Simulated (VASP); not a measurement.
A convergence study with VASP on KZnF$_{3}$ (cubic perovskite): a few settings are varied, all else stays as given below, so the limit is that of these other settings. The cell's lengths are 1 % over those of the tabulated start and one atom is moved, so it is off equilibrium.

```xyz
5
Lattice="4.0905 0.0000 0.0000 0.0000 4.0905 0.0000 0.0000 0.0000 4.0905" Properties=species:S:1:pos:R:3 pbc="T T T"
K      0.0000     0.0000     0.0000
Zn     2.0452     2.0452     2.0452
F      2.0452     0.0000     2.0452
F      0.0000     2.0452     2.0452
F      2.1059     2.0452     0.0000
```

All values below come from PBE GGA, VASP's PBE PAW potentials (set 64) (plane waves; VASP 6.6.1). The last row used: LREAL = Auto, 700 eV cut-off, 4×4×4 Γ-centred mesh, Gaussian smearing of 0.050 eV, potentials K_sv Zn F.

Gaps are read on the run's mesh, which can miss a band edge.

```json
[
 {"setting": "ENCUT = 400, LREAL = .FALSE., PREC = Normal", "E (eV/atom)": "-4.0767", "pressure (GPa)": "-5.56", "largest force (eV/Å)": "0.121", "gap on the mesh (eV)": "3.727", "plane waves": "1250"},
 {"setting": "ENCUT = 500, LREAL = .FALSE., PREC = Normal", "E (eV/atom)": "-4.0620", "pressure (GPa)": "2.09", "largest force (eV/Å)": "0.114", "gap on the mesh (eV)": "3.717", "plane waves": "1763"},
 {"setting": "ENCUT = 600, LREAL = .FALSE., PREC = Normal", "E (eV/atom)": "-4.0632", "pressure (GPa)": "2.16", "largest force (eV/Å)": "0.114", "gap on the mesh (eV)": "3.717", "plane waves": "2301"},
 {"setting": "ENCUT = 700, LREAL = .FALSE., PREC = Normal", "E (eV/atom)": "-4.0647", "pressure (GPa)": "2.16", "largest force (eV/Å)": "0.114", "gap on the mesh (eV)": "3.720", "plane waves": "2897"},
 {"setting": "ENCUT = 400, LREAL = .FALSE., PREC = Accurate", "E (eV/atom)": "-4.0729", "pressure (GPa)": "-5.74", "largest force (eV/Å)": "0.116", "gap on the mesh (eV)": "3.728", "plane waves": "1250"},
 {"setting": "ENCUT = 500, LREAL = .FALSE., PREC = Accurate", "E (eV/atom)": "-4.0620", "pressure (GPa)": "2.09", "largest force (eV/Å)": "0.114", "gap on the mesh (eV)": "3.717", "plane waves": "1763"},
 {"setting": "ENCUT = 600, LREAL = .FALSE., PREC = Accurate", "E (eV/atom)": "-4.0632", "pressure (GPa)": "2.17", "largest force (eV/Å)": "0.114", "gap on the mesh (eV)": "3.717", "plane waves": "2301"},
 {"setting": "ENCUT = 700, LREAL = .FALSE., PREC = Accurate", "E (eV/atom)": "-4.0647", "pressure (GPa)": "2.17", "largest force (eV/Å)": "0.114", "gap on the mesh (eV)": "3.720", "plane waves": "2897"},
 {"setting": "ENCUT = 400, LREAL = Auto, PREC = Normal", "E (eV/atom)": "-4.0764", "pressure (GPa)": "-5.61", "largest force (eV/Å)": "0.120", "gap on the mesh (eV)": "3.726", "plane waves": "1250"},
 {"setting": "ENCUT = 500, LREAL = Auto, PREC = Normal", "E (eV/atom)": "-4.0622", "pressure (GPa)": "2.30", "largest force (eV/Å)": "0.122", "gap on the mesh (eV)": "3.717", "plane waves": "1763"},
 {"setting": "ENCUT = 600, LREAL = Auto, PREC = Normal", "E (eV/atom)": "-4.0632", "pressure (GPa)": "2.08", "largest force (eV/Å)": "0.117", "gap on the mesh (eV)": "3.717", "plane waves": "2301"},
 {"setting": "ENCUT = 700, LREAL = Auto, PREC = Normal", "E (eV/atom)": "-4.0643", "pressure (GPa)": "2.07", "largest force (eV/Å)": "0.142", "gap on the mesh (eV)": "3.720", "plane waves": "2897"},
 {"setting": "ENCUT = 400, LREAL = Auto, PREC = Accurate", "E (eV/atom)": "-4.0731", "pressure (GPa)": "-5.74", "largest force (eV/Å)": "0.116", "gap on the mesh (eV)": "3.728", "plane waves": "1250"},
 {"setting": "ENCUT = 500, LREAL = Auto, PREC = Accurate", "E (eV/atom)": "-4.0627", "pressure (GPa)": "2.12", "largest force (eV/Å)": "0.112", "gap on the mesh (eV)": "3.717", "plane waves": "1763"},
 {"setting": "ENCUT = 600, LREAL = Auto, PREC = Accurate", "E (eV/atom)": "-4.0633", "pressure (GPa)": "2.16", "largest force (eV/Å)": "0.114", "gap on the mesh (eV)": "3.717", "plane waves": "2301"},
 {"setting": "ENCUT = 700, LREAL = Auto, PREC = Accurate", "E (eV/atom)": "-4.0649", "pressure (GPa)": "2.19", "largest force (eV/Å)": "0.115", "gap on the mesh (eV)": "3.720", "plane waves": "2897"}
]
```

Left out are rungs that failed or repeat a setting and relaxations that didn't move; long series are thinned to 24 rows.

The compound is KZnF3 in the cubic perovskite structure. The cell was not relaxed at this level, it is distorted from the ideal structure.
